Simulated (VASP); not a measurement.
**Sr$_{3}$SbN (space group Pm-3m): computed properties**

Computed with PBEsol GGA, VASP's PBE PAW potentials (set 64) (plane waves; VASP).

For Sr3SbN, the space group comes out as Pm-3m (221) and the cell is a = b = c = 5.144 Å, α = β = γ = 90.00°. The volume per atom comes out as 27.23 Å³/atom and the band gap (over mesh and band path) is 0.15 eV. The smallest direct gap (over mesh and band path) is 0.15 eV. The band-edge character is direct, Γ to Γ and the density is 4.86 g/cm³.

```yaml
crystal:
  lattice:
    - [5.14429, 0.00000, 0.00000]
    - [0.00000, 5.14429, 0.00000]
    - [0.00000, 0.00000, 5.14429]
  atoms:
    - { symbol: Sr, position: [0.00000, 0.50000, 0.50000] }
    - { symbol: Sr, position: [0.50000, 0.00000, 0.50000] }
    - { symbol: Sr, position: [0.50000, 0.50000, 0.00000] }
    - { symbol: Sb, position: [0.00000, 0.00000, 0.00000] }
    - { symbol: N, position: [0.50000, 0.50000, 0.50000] }
```

Unless said otherwise, spin-orbit coupling is left out, though it shifts the bands of the heavy elements here.

The structure comes from a computed database's Sr3SbN entry (Pm-3m); how it stands against other phases isn't given here. It was relaxed first. Symmetry was kept, so distortions that lower it aren't found.
